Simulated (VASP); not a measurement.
These are PBE GGA with D4 dispersion, VASP's PBE PAW potentials (set 64) (plane waves; VASP) values and carry that method's errors.

VASP input:

**POSCAR**
```
Cu
1
    0.0000000000     1.8050000000     1.8050000000
    1.8050000000     0.0000000000     1.8050000000
    1.8050000000     1.8050000000     0.0000000000
Cu
1
Direct
  0.0000000000   0.0000000000   0.0000000000
```

### INCAR
```
# general
SYSTEM =Cu
PREC   =Accurate
ENCUT  =520
LREAL  =.FALSE.   # projection in real space or not
LASPH  =.TRUE.   # aspherical one-centre terms

# electronic loop
EDIFF  =1E-6
NELM   =100   # most electronic steps
ALGO   =Normal   # blocked Davidson
LMAXMIX=4   # l cut-off of mixed one-centre charges

# smearing
ISMEAR =1
SIGMA  =0.1   # width (eV)

# functional
GGA    =PE   # PBE
IVDW   =13   # D4

# ions
IBRION =2
NSW    =60
ISIF   =3
EDIFFG =-0.01

# output
LWAVE  =.FALSE.
LCHARG =.FALSE.
```

KPOINTS:
```
kpoints
0
gamma
  16 16 16
0 0 0
```

POTCAR, in this order: Cu (PBE.64 set). Program: vasp_std.

Output

**OSZICAR**
```
       N       E                     dE             d eps       ncg     rms          rms(c)
DAV:   1     0.353572188629E+02    0.35357E+02   -0.57041E+03  2698   0.204E+03
DAV:   2    -0.418377835173E+01   -0.39541E+02   -0.37673E+02  2622   0.195E+02
DAV:   3    -0.462500914379E+01   -0.44123E+00   -0.44021E+00  3039   0.297E+01
DAV:   4    -0.462821857258E+01   -0.32094E-02   -0.32092E-02  3282   0.231E+00
DAV:   5    -0.462825261411E+01   -0.34042E-04   -0.34041E-04  3090   0.187E-01    0.767E+00
DAV:   6    -0.410239345919E+01    0.52586E+00   -0.16827E+01  2750   0.959E+01    0.388E+00
DAV:   7    -0.373825575553E+01    0.36414E+00   -0.26269E+00  2788   0.376E+01    0.578E-01
DAV:   8    -0.372743627889E+01    0.10819E-01   -0.53833E-03  2890   0.133E+00    0.309E-01
DAV:   9    -0.372576201633E+01    0.16743E-02   -0.11946E-02  2919   0.236E+00    0.336E-02
DAV:  10    -0.372576126129E+01    0.75504E-06   -0.55663E-05  3824   0.155E-01    0.889E-03
DAV:  11    -0.372575990152E+01    0.13598E-05   -0.12183E-06  2073   0.237E-02    0.477E-04
DAV:  12    -0.372575991223E+01   -0.10702E-07   -0.62666E-08  1447   0.381E-03
   1 F= -.42885290E+01 E0= -.42884871E+01  d E =-.428853E+01
       N       E                     dE             d eps       ncg     rms          rms(c)
DAV:   1    -0.417088684671E+01   -0.44513E+00   -0.86854E+00  2741   0.733E+01    0.578E+00
DAV:   2    -0.387983558460E+01    0.29105E+00   -0.76526E+00  2724   0.645E+01    0.240E+00
DAV:   3    -0.371568037768E+01    0.16416E+00   -0.11532E+00  2702   0.253E+01    0.722E-01
DAV:   4    -0.370530930944E+01    0.10371E-01   -0.83878E-03  2945   0.136E+00    0.917E-02
DAV:   5    -0.370497555381E+01    0.33376E-03   -0.25154E-03  2960   0.118E+00    0.298E-02
DAV:   6    -0.370496010823E+01    0.15446E-04   -0.37857E-05  3494   0.123E-01    0.509E-03
DAV:   7    -0.370495898916E+01    0.11191E-05   -0.21416E-06  1591   0.312E-02    0.728E-04
DAV:   8    -0.370495919684E+01   -0.20768E-06   -0.62555E-08  1386   0.498E-03
   2 F= -.42909350E+01 E0= -.42909440E+01  d E =-.240595E-02
       N       E                     dE             d eps       ncg     rms          rms(c)
DAV:   1    -0.378230259931E+01   -0.77344E-01   -0.13203E+00  2735   0.304E+01    0.211E+00
DAV:   2    -0.373621899973E+01    0.46084E-01   -0.95350E-01  2733   0.224E+01    0.796E-01
DAV:   3    -0.371752907076E+01    0.18690E-01   -0.14781E-01  2713   0.909E+00    0.305E-01
DAV:   4    -0.371571562158E+01    0.18134E-02   -0.27622E-03  3603   0.717E-01    0.188E-02
DAV:   5    -0.371571828437E+01   -0.26628E-05   -0.25141E-05  3172   0.103E-01    0.978E-03
DAV:   6    -0.371571874175E+01   -0.45738E-06   -0.36142E-06  1802   0.373E-02
   3 F= -.42926304E+01 E0= -.42926231E+01  d E =-.410137E-02
```

### OUTCAR
```
------------------------ aborting loop because EDIFF is reached ----------------------------------------
  Edisp (eV):   -0.57691
  FORCE on cell =-STRESS in cart. coord.  units (eV):
  Direction    XX          YY          ZZ          XY          YZ          ZX
  --------------------------------------------------------------------------------------
  Total      -0.00135    -0.00135    -0.00135     0.00000    -0.00000    -0.00000
  in kB      -0.18960    -0.18960    -0.18960     0.00000    -0.00000    -0.00000
  external pressure =       -0.19 kB  Pullay stress =        0.00 kB
  volume of cell :       11.45
      direct lattice vectors                 reciprocal lattice vectors
     0.000000000  1.788883573  1.788883573    -0.279503936  0.279503936  0.279503936
     1.788883573 -0.000000000  1.788883573     0.279503936 -0.279503936  0.279503936
     1.788883573  1.788883573  0.000000000     0.279503936  0.279503936 -0.279503936
 POSITION                                       TOTAL-FORCE (eV/Angst)
 -----------------------------------------------------------------------------------
      0.00000      0.00000      0.00000        -0.000000     -0.000000     -0.000000
 -----------------------------------------------------------------------------------
    total drift:                               -0.000000     -0.000000     -0.000000
  FREE ENERGIE OF THE ION-ELECTRON SYSTEM (eV)
  ---------------------------------------------------
  free  energy   TOTEN  =        -4.2926304005 eV

  energy  without entropy=       -4.2926083895  energy(sigma->0) =       -4.29262306

 reached required accuracy - stopping structural energy minimisation
```
(Selected blocks of OUTCAR.)

CONTCAR:
```
Cu
   1.00000000000000
     0.0000000000000000    1.7888835733833557    1.7888835733833557
     1.7888835733833557   -0.0000000000000000    1.7888835733833557
     1.7888835733833557    1.7888835733833557    0.0000000000000000
  Cu
     1
Direct
     0.0000000000000000    0.0000000000000000    0.0000000000000000
```

**OUTCAR**
```
 val. band max:        7.9362038351   @ k =   0.5000   0.1875   0.0625

 cond. band min:       8.0046378110   @ k =   0.5000   0.3125   0.1250


 Fermi energy:         7.9408119739

 k-point     1 :       0.0000    0.0000    0.0000
  band No.  band energies     occupation
      1      -1.6132      2.00000
      2       4.8557      2.00000
      3       4.8557      2.00000
      4       4.8557      2.00000
      5       5.7185      2.00000
      6       5.7185      2.00000
      7      30.8194      0.00000
      8      33.7072      0.00000
      9      33.7072      0.00000

 k-point     2 :       0.0625    0.0000    0.0000
  band No.  band energies     occupation
      1      -1.4677      2.00000
      2       4.8239      2.00000
      3       4.8838      2.00000
      4       4.8838      2.00000
      5       5.7073      2.00000
      6       5.7073      2.00000
      7      30.0081      0.00000
      8      32.1177      0.00000
      9      33.2605      0.00000

 k-point     3 :       0.1250    0.0000    0.0000
  band No.  band energies     occupation
      1      -1.0375      2.00000
      2       4.7398      2.00000
      3       4.9534      2.00000
      4       4.9534      2.00000
      5       5.6877      2.00000
      6       5.6877      2.00000
      7      27.1285      0.00000
      8      31.5206      0.00000
      9      32.4981      0.00000

 k-point     4 :       0.1875    0.0000    0.0000
  band No.  band energies     occupation
      1      -0.3457      2.00000
      2       4.6386      2.00000
      3       5.0169      2.00000
      4       5.0169      2.00000
      5       5.7040      2.00000
      6       5.7040      2.00000
      7      23.8570      0.00000
      8      31.1906      0.00000
      9      31.8126      0.00000

 k-point     5 :       0.2500    0.0000    0.0000
  band No.  band energies     occupation
      1       0.5522      2.00000
      2       4.5874      2.00000
      3       5.0185      2.00000
...
```

Energy and stress use the plane-wave basis of the starting cell.

The crystal is elemental Cu in the fcc structure, a metal: the distance between "val. band max" and "cond. band min" comes from the finite k-mesh and is no band gap. This run relaxes it. Symmetry was kept, so distortions that lower it aren't found.
